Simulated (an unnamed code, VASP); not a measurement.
## TeMoS (2H-MoSTe monolayer): VASP beside the unnamed code

Aim: how closely do two programs agree when they are given the same cell, functional and k mesh? Of the first pair: The structure shown is the start of the unnamed-code relaxation below; VASP solves that cell, so the two are compared at the walk's first step.

Program: the unnamed code. Level of theory: plane waves, with VASP 6.6.1 beside it; PBE with D3(BJ). Results are calculated unless marked as measured.

### 1. Set-up

The cell holds 3 atoms: 1 Te, 1 Mo and 1 S. Cell: a = 3.365 Å, b = 3.365 Å, c = 37.999 Å, α = 90.0°, β = 90.0°, γ = 120.0°. Vacuum lies along c.

### 2. The unnamed code: relaxation, PBE with D3(BJ)

The unnamed code runs on its PAW soft_1 files.

The two programs are compared at the cell with which this relaxation starts, whose forces are those of its first step.

The input, input.yaml:

```yaml
crystal:
  lattice:
    - [3.365, 0.0, 0.0]
    - [-1.6825, 2.9141754837, 0.0]
    - [0.0, 0.0, 37.999351553]
  atoms:
    - { symbol: Te, position: [0.3333333333, 0.6666666667, 0.4539551149] }
    - { symbol: Mo, position: [0.0, 0.0, 0.5065045491] }
    - { symbol: S, position: [0.3333333333, 0.6666666667, 0.5460448851] }
  periodic: [true, true, false]
kpoints:
  mp_grid: { grid: [12, 12, 1] }
hamiltonian:
  xc: pbe
  dispersion: d3bj
  pseudopotentials: { kind: paw, paw: { folder: soft_1 } }
scf:
  occupations: { method: fermi_dirac, width: 0.05 }
  convergence: { dr2_threshold: 1.0e-09 }
relax:
  f_tol: 0.004
  max_steps: 90
  cell: {}
output:
  write_potential: true
  write_density: true
  volumetric_format: npy
```

Command:

```sh
$ dft run input.yaml --threads 2 --pin off --max-ram 3072MiB --backend cpu --events-out ev --progress --plain --runs-dir out
```

Numbers of over 12 decimals in the logs are rounded to 6 here.

Output:

```text
Warning: relax.cell: scf.convergence.dr2_threshold = 1e-9 eV is looser than the 1.64624868024e-10 eV advised for a relaxation that steers and ends on the stress (1e-10 eV for each atom of the cell: 3, times the square of relax.cell.stress_2d_tol = 0.05 N/m over 13.5 Å (the atoms' height at the walk's start and 5 Å past either face), 3.704e-2 GPa, over a crystal's default 0.05). What an SCF threshold leaves in a stress goes as its square root, and in the free energy as the threshold itself, and one threshold admits the most on a small cell: [figures from the program's tests cut] Set scf.convergence.dr2_threshold to 1.64624868024e-10 eV or tighter. [rest of the remark cut]
Engine: dft, aarch64-unknown-linux-gnu
Pseudopotentials: kind: paw
Pseudopotential: Te, paw, valence charge 16, recommended cutoff 420 eV (normal), soft_1/Te.paw
Pseudopotential: Mo, paw, valence charge 14, recommended cutoff 420 eV (normal), soft_1/Mo.paw
Pseudopotential: S, paw, valence charge 6, recommended cutoff 420 eV (normal), soft_1/S.paw
Functional definition: PBE
  parameter kappa = 0.804
  parameter beta = 0.066725
  exchange = pbe_x(kappa = kappa, mu = beta*pi^2/3)
  correlation = pbe_c(beta = beta)
Crystal: 3 atoms, lattice volume = 372.629 Å³
Basis set: ecut = 420 eV, 7363 PW (Γ), exchange–correlation on 48×48×512 points (8 copies of the dense FFT grid, shifted against one another)
Bands: 22, of which v1, the nominal top of the filled ones, is band 18 counted from 1 (17 counted from 0)
Symmetry: 6 space group operations
Space group: P3m1 (ITA 156), of the structure as read, at distance tolerance 7.2e-5 Å
k-points: 19 of 144 (time reversal used)
Non-local potential: Te, projectors of the file, l = 0: 2, l = 1: 2, l = 2: 2, l = 3: 1
Non-local potential: Mo, projectors of the file, l = 0: 3, l = 1: 2, l = 2: 2, l = 3: 1
Non-local potential: S, projectors of the file, l = 0: 2, l = 1: 2, l = 2: 1
PAW form: soft (Blöchl's): semilocal exchange-correlation on the pseudo side does not see the compensation charge
PAW one-centre angular grid: Te, 590 points (default); XC on 64 Gauss nodes
PAW one-centre angular grid: Mo, 590 points (default); XC on 64 Gauss nodes
PAW one-centre angular grid: S, 110 points (default); XC on 64 Gauss nodes
Initial density: superposition of atomic densities (neutral atoms: chi_scale 0, normalization atom)
Initial wavefunctions: pseudopotential atomic-orbital guess
Functional: x = pbe(κ = 0.804, μ = 0.219515), c = pbe(β = 0.066725)
SCF iter   1: F=—  HF=-12841.933035 eV  |F-HF|=—  |Δ(HF+E_count)|=         —  Δρ=2.89e-2  dr2=6.07e0  ethr=3.10e-3  ⟨swp⟩=18.6  Hψ=3945  notcnv=0
preconditioner: auto → Resta (q_TF=auto, 1.848 Å⁻¹)  ε∞=2.1  [insulator: Δε(μ)=1.405 eV  Ē_g=7.799 eV  σ=0.050 eV  W_gap=1.00  n_scr=22 (ndim 8)  ℏωp=8.2 eV  f_vac=0.793  D(μ)=0.00/eV (n_scr^D=0)  ε∞_Penn≈2.1  vacuum switching on, ρ_ref=4.4e-3 e/Å³]
SCF iter   2: F=—  HF=-12841.839183 eV  |F-HF|=—  |Δ(HF+E_count)|=   9.39e-2  Δρ=2.64e-2  dr2=1.26e1  ethr=3.10e-3  ⟨swp⟩=4.9  Hψ=1359  notcnv=0
preconditioner: auto → LDOS  [metal: Δε(μ)=0.046 eV  Ē_g=6.786 eV  σ=0.050 eV  W_gap=0.23  n_scr=22 (ndim 8)  ℏωp=8.2 eV  f_vac=0.795  D(μ)=1.63/eV (n_scr^D=10)  β→1.0]
SCF iter   3: F=—  HF=-12840.698479 eV  |F-HF|=—  |Δ(HF+E_count)|=    1.14e0  Δρ=5.73e-3  dr2=1.53e-1  ethr=3.10e-3  ⟨swp⟩=4.7  Hψ=1085  notcnv=0
SCF iter   4: F=—  HF=-12840.691473 eV  |F-HF|=—  |Δ(HF+E_count)|=   7.01e-3  Δρ=1.71e-3  dr2=3.40e-2  ethr=4.24e-4  ⟨swp⟩=4.6  Hψ=1244  notcnv=0
SCF iter   5: F=—  HF=-12840.697594 eV  |F-HF|=—  |Δ(HF+E_count)|=   6.12e-3  Δρ=1.91e-3  dr2=1.48e-1  ethr=9.44e-5  ⟨swp⟩=3.8  Hψ=949  notcnv=0  recentre
SCF iter   6: F=—  HF=-12840.687104 eV  |F-HF|=—  |Δ(HF+E_count)|=   1.05e-2  Δρ=6.31e-4  dr2=7.29e-3  ethr=9.44e-5  ⟨swp⟩=3.6  Hψ=778  notcnv=0
SCF iter   7: F=—  HF=-12840.686749 eV  |F-HF|=—  |Δ(HF+E_count)|=   3.55e-4  Δρ=1.88e-4  dr2=8.56e-5  ethr=2.03e-5  ⟨swp⟩=2.1  Hψ=664  notcnv=0
SCF iter   8: F=—  HF=-12840.686841 eV  |F-HF|=—  |Δ(HF+E_count)|=   9.17e-5  Δρ=5.46e-5  dr2=2.60e-5  ethr=2.38e-7  ⟨swp⟩=3.9  Hψ=1003  notcnv=0
SCF iter   9: F=—  HF=-12840.686848 eV  |F-HF|=—  |Δ(HF+E_count)|=   6.89e-6  Δρ=1.52e-5  dr2=1.75e-6  ethr=7.21e-8  ⟨swp⟩=2.3  Hψ=603  notcnv=0
SCF iter  10: F=—  HF=-12840.686842 eV  |F-HF|=—  |Δ(HF+E_count)|=   5.84e-6  Δρ=2.85e-6  dr2=5.70e-8  ethr=4.87e-9  ⟨swp⟩=3.7  Hψ=883  notcnv=0
[...]
SCF iter   1: F=—  HF=-12840.771120 eV  |F-HF|=—  |Δ(HF+E_count)|=         —  Δρ=5.89e-4  dr2=2.47e-3  ethr=6.95e-6  ⟨swp⟩=3.6  Hψ=3499  notcnv=0
preconditioner: auto → Resta (q_TF=auto, 1.855 Å⁻¹)  ε∞=2.2  [insulator: Δε(μ)=1.169 eV  Ē_g=7.402 eV  σ=0.050 eV  W_gap=1.00  n_scr=22 (ndim 8)  ℏωp=8.3 eV  f_vac=0.801  D(μ)=0.00/eV (n_scr^D=0)  ε∞_Penn≈2.2  vacuum switching on, ρ_ref=4.0e-3 e/Å³]
SCF iter   2: F=—  HF=-12840.771348 eV  |F-HF|=—  |Δ(HF+E_count)|=   2.28e-4  Δρ=6.14e-4  dr2=4.79e-3  ethr=6.87e-6  ⟨swp⟩=2.9  Hψ=690  notcnv=0
SCF iter   3: F=—  HF=-12840.770831 eV  |F-HF|=—  |Δ(HF+E_count)|=   5.17e-4  Δρ=2.09e-4  dr2=1.69e-4  ethr=6.87e-6  ⟨swp⟩=2.5  Hψ=525  notcnv=0
SCF iter   4: F=—  HF=-12840.770843 eV  |F-HF|=—  |Δ(HF+E_count)|=   1.19e-5  Δρ=1.35e-4  dr2=1.90e-4  ethr=4.69e-7  ⟨swp⟩=3.4  Hψ=819  notcnv=0
SCF iter   5: F=—  HF=-12840.770833 eV  |F-HF|=—  |Δ(HF+E_count)|=   1.01e-5  Δρ=3.25e-5  dr2=4.37e-6  ethr=4.69e-7  ⟨swp⟩=2.4  Hψ=511  notcnv=0
SCF iter   6: F=—  HF=-12840.770789 eV  |F-HF|=—  |Δ(HF+E_count)|=   4.45e-5  Δρ=1.16e-5  dr2=1.18e-6  ethr=1.21e-8  ⟨swp⟩=4.2  Hψ=977  notcnv=0
SCF iter   7: F=—  HF=-12840.770778 eV  |F-HF|=—  |Δ(HF+E_count)|=   1.03e-5  Δρ=4.61e-6  dr2=1.42e-7  ethr=3.27e-9  ⟨swp⟩=2.4  Hψ=637  notcnv=0
SCF iter   8: F=—  HF=-12840.770778 eV  |F-HF|=—  |Δ(HF+E_count)|=   1.04e-8  Δρ=1.24e-6  dr2=9.28e-9  ethr=3.95e-10  ⟨swp⟩=2.8  Hψ=704  notcnv=0
SCF iter   9: F=-12840.770778 eV  HF=-12840.770778 eV  |F-HF|=5.02e-10  |Δ(HF+E_count)|=  2.51e-10  Δρ=3.00e-7  dr2=4.10e-10  ethr=2.78e-12  ⟨swp⟩=11.7  Hψ=4092  notcnv=0
SCF 4 converged in 9 iterations: F = -12840.770778 eV  dr2 = 4.10e-10
relax step   4: F+E_penalty+E_count = -12840.77077838 eV  Δ(F+E_penalty+E_count) = -3.974e-3 eV  max|allowed force component| = 4.497e-2 eV/Å  Δτ_max = 0.0183 Å  P = +0.071 N/m  Ω = 364.369 Å³  energy of the carried Pulay correction = +2.490e-4 eV  fix = [c, alpha, beta]  reactions: c +0.000 N/m  (9 SCF iters, accepted)
[...]
relax step   5: F+E_penalty+E_count = -12840.77087808 eV  Δ(F+E_penalty+E_count) = -9.970e-5 eV  max|allowed force component| = 3.123e-3 eV/Å  Δτ_max = 0.0030 Å  P = +0.001 N/m  Ω = 364.302 Å³  energy of the carried Pulay correction = +2.511e-4 eV  fix = [c, alpha, beta]  reactions: c +0.000 N/m  (8 SCF iters, accepted)
[...]
relax step   6: F+E_penalty+E_count = -12840.77060891 eV  Δ(F+E_penalty+E_count) = +2.692e-4 eV  max|allowed force component| = 2.992e-3 eV/Å  Δτ_max = 0.0000 Å  P = +0.002 N/m  Ω = 364.302 Å³  fix = [c, alpha, beta]  reactions: c +0.000 N/m  stress off target by 2.31e-3 N/m on what of the cell is left free  SCF on the basis re-selected at this cell (its energy is not comparable with the rows above)  (6 SCF iters)
basis re-selected at this cell: Δ(F+E_penalty+E_count) = +2.692e-4 eV, ΔP = +0.002 N/m vs the last step (what re-selecting the basis moved, of the pressure what is left beyond the Pulay correction that the steps carried, after the strain that the cell walked since its last selection, with what the two solves' SCF thresholds leave and, on support functions, any second-order correction that the steps lacked; it is no m [...]
SCF converged after 6 iterations
Free energy (F): -12840.770609 eV
Harris-Foulkes:  -12840.770609 eV  (|F-HF|=8.37e-11)
Internal energy: -12840.770608 eV  (E = F + TS)
E sigma→0 (E₀):  -12840.770608 eV
Entropy (-TS):   -0.000001 eV (-0.000 meV/atom)
Fermi energy:    -4.596255 eV
--- Per-component energies (eV) ---
  E_band       = -973.741585
  E_kinetic    = 701.013160
  E_local      = -99430.637994  (includes V_loc(G=0)·N_el)
  E_nonlocal   = 249.829861
  E_hartree    = 49238.598642
  E_xc         = -387.704513
  E_vxc        = -404.548636  (∫ρ·V_xc dr)
  E_paw        = -8492.455219  (= ΣΔE_a)
  E_vpaw       = -566.592619  (= ΣTr[D̂ρ^β])
  E_aug_tail   = 0.000137  (compensation charges beyond the density's cutoff)
  E_ewald      = 45281.667876
  E_disp       = -1.082559  (pairwise vdW)
  E_smearing   = -0.000001  (= −TS)
  E_closure    = 0.000000  (closes the sum)
  Σ components = -12840.770609   (vs F -12840.770609, Δ=0.00e0)
--- Forces (eV/Å), atoms counted from 1 ---
  atom   1  Te    -0.00000000    -0.00000000     0.00042646
  atom   2  Mo    -0.00000000     0.00000000     0.00256545
  atom   3  S      0.00000000    -0.00000000    -0.00299258
  max |Σ_I F_I| component: 6.62e-7 eV/Å
--- 2D stress c σ (N/m, compression-positive) ---
        0.002310       0.000000       0.000000
        0.000000       0.002310      -0.000000
        0.000000      -0.000000       0.000000
  P = ½ c Tr σ = 0.0023 N/m
--- Band table (eV; the first three rows and the last of 19) ---
  k-point 0: bands = [... 14 lower, -7.7560, -6.0867, -6.0867, -5.1640, -2.5561, -2.5561, -1.4239, -1.4239]
  k-point 1: bands = [... 14 lower, -7.5906, -6.2416, -6.1727, -5.1847, -2.6969, -2.5017, -2.0877, -1.5663]
  k-point 2: bands = [... 14 lower, -7.6793, -6.6333, -6.3011, -5.3850, -3.2159, -2.7022, -2.5857, -1.6856]
  k-point 18: bands = [... 14 lower, -8.5815, -8.3226, -7.2637, -5.4866, -3.9741, -3.0124, -2.2505, -0.8929]
  the weakly bound empty levels are not read free of the cell's end (no_gap_told)
--- Relaxed structure (5 steps of the walk, 4 accepted, 1 SCFs on fresh bases) ---
  F+E_penalty+E_count = -12840.77060891 eV   max|allowed force component| = 2.992e-3 eV/Å   (the final SCF, on the basis selected at the relaxed cell)
  cell:  # Å, volume = 364.3018 Å³
    - [3.327187, 0.0, 0]
    - [-1.663594, 2.881429, 0]
    - [0, 0, 37.999351553]
  atoms:
    - { symbol: Te, position: [0.333333, 0.666667, 0.455672] }
    - { symbol: Mo, position: [0, -3.700743415524894e-17, 0.505955] }
    - { symbol: S, position: [0.333333, 0.666667, 0.544878] }
```

Elapsed: 84 s, on 2 threads of Arm Neoverse N1, shared host; peak memory 0.6 GiB.

### 3. VASP: single point, PBE with D3(BJ), start cell, pair 1

The same cell, functional, mesh and smearing now go to VASP, with its own data sets.

Lines of VASP's logs that name or quote its potential files are left out.

The input, INCAR:

```
SYSTEM = TeMoS
PREC = Accurate
ENCUT = 400
EDIFF = 1E-06
NELM = 120
ISMEAR = -1
SIGMA = 0.05
LREAL = .FALSE.
ALGO = Normal
GGA = PE
IVDW = 12
NBANDS = 19
LASPH = .TRUE.
LORBIT = 11
LWAVE = .FALSE.
LCHARG = .FALSE.
ISIF = 2
LDIPOL = .TRUE.
IDIPOL = 3
DIPOL = 0.5 0.5 0.502
LVHAR = .TRUE.
GGA_COMPAT = .FALSE.
EFERMI = MIDGAP
NELMDL = -8
```

The input, POSCAR:

```
TeMoS
1.0
    3.3650000000      0.0000000000      0.0000000000
   -1.6825000000      2.9141750000      0.0000000000
    0.0000000000      0.0000000000     37.9993520000
Te Mo S
1 1 1
Direct
    0.3333334477      0.6666668954      0.4539551096
    0.0000000000      0.0000000000      0.5065045320
    0.3333334477      0.6666668954      0.5460448904
```

The input, KPOINTS:

```
Automatic mesh
0
Gamma
12 12 1
0 0 0
```

The projector-augmented-wave data sets are Te, Mo_sv and S (PBE family, release 64).

Command:

```sh
$ mpirun -np 1 vasp_std
```

Output:

```text
[banner, memory and clock lines left out]
running    1 mpi-ranks, on    1 nodes
 distrk:  each k-point on    1 cores,    1 groups
 distr:  one band on    1 cores,    1 groups

 POSCAR found type information on POSCAR TeMoS
 POSCAR found :  3 types and       3 ions
 LDA part: xc-table for (Slater+PW92), standard interpolation
 POSCAR, INCAR and KPOINTS ok, starting setup
 FFT: planning ... GRIDC
 FFT: planning ... GRID_SOFT
 FFT: planning ... GRID
 WAVECAR not read
 entering main loop
       N       E                     dE             d eps       ncg     rms          rms(c)
DAV:   1     0.128014043006E+03    0.12801E+03   -0.10894E+04  1026   0.790E+02
DAV:   2    -0.826810649582E+01   -0.13628E+03   -0.13132E+03  1059   0.177E+02
DAV:   3    -0.207228001431E+02   -0.12455E+02   -0.12399E+02  1013   0.507E+01
DAV:   4    -0.209337007192E+02   -0.21090E+00   -0.20993E+00  1111   0.712E+00
DAV:   5    -0.209353902983E+02   -0.16896E-02   -0.16885E-02   923   0.619E-01
DAV:   6    -0.209354400426E+02   -0.49744E-04   -0.49744E-04  1084   0.912E-02
DAV:   7    -0.209354405128E+02   -0.47015E-06   -0.46981E-06   951   0.832E-03
DAV:   8    -0.209354405230E+02   -0.10201E-07   -0.98593E-08   799   0.111E-03    0.171E+01
DAV:   9    -0.200083255890E+02    0.92711E+00   -0.90290E+00   865   0.181E+01    0.757E+00
DAV:  10    -0.199468842434E+02    0.61441E-01   -0.59459E+00   839   0.124E+01    0.476E+00
DAV:  11    -0.197096346222E+02    0.23725E+00   -0.24499E+00   775   0.771E+00    0.183E+00
DAV:  12    -0.196781574470E+02    0.31477E-01   -0.20516E-01   801   0.230E+00    0.704E-01
DAV:  13    -0.196783086959E+02   -0.15125E-03   -0.18088E-02   794   0.817E-01    0.630E-01
DAV:  14    -0.196763118222E+02    0.19969E-02   -0.70844E-03   912   0.470E-01    0.151E-01
[...]
DAV:  22    -0.196761637231E+02   -0.33416E-04   -0.50415E-06   811   0.849E-03    0.229E-02
DAV:  23    -0.196761801194E+02   -0.16396E-04   -0.99130E-07   728   0.436E-03    0.143E-02
DAV:  24    -0.196762088491E+02   -0.28730E-04   -0.14602E-06   696   0.526E-03    0.461E-03
DAV:  25    -0.196762171820E+02   -0.83329E-05   -0.19036E-07   566   0.242E-03    0.144E-03
DAV:  26    -0.196762328877E+02   -0.15706E-04   -0.46807E-07   621   0.267E-03    0.205E-03
DAV:  27    -0.196762362261E+02   -0.33384E-05   -0.11523E-07   641   0.150E-03    0.202E-03
DAV:  28    -0.196762384411E+02   -0.22150E-05   -0.33110E-08   505   0.869E-04    0.183E-03
DAV:  29    -0.196762391400E+02   -0.69897E-06   -0.96518E-09   474   0.468E-04
   1 F= -.20720313E+02 E0= -.20720310E+02  d E =-.578194E-05
```

Hardware: 1 MPI rank of Intel Xeon Platinum 8375C at 2.90GHz (Ice Lake), shared host.

[end of part 1 of 2]

[Lines on the potential files, build, host, timing and source positions are cut from VASP's logs without a mark.]

[Logs are printed without paths, hosts, clocks, repeated set-up lines and the standing remarks that a program may print on its own settings, such as how far it seeks lower states.]

[Hosts, paths, dates, database ids (printed as entryN), source tags and the programs' standing remarks are cut or masked in the printed files.]

[VASP runs that did not converge can be left out without a line of their own.]
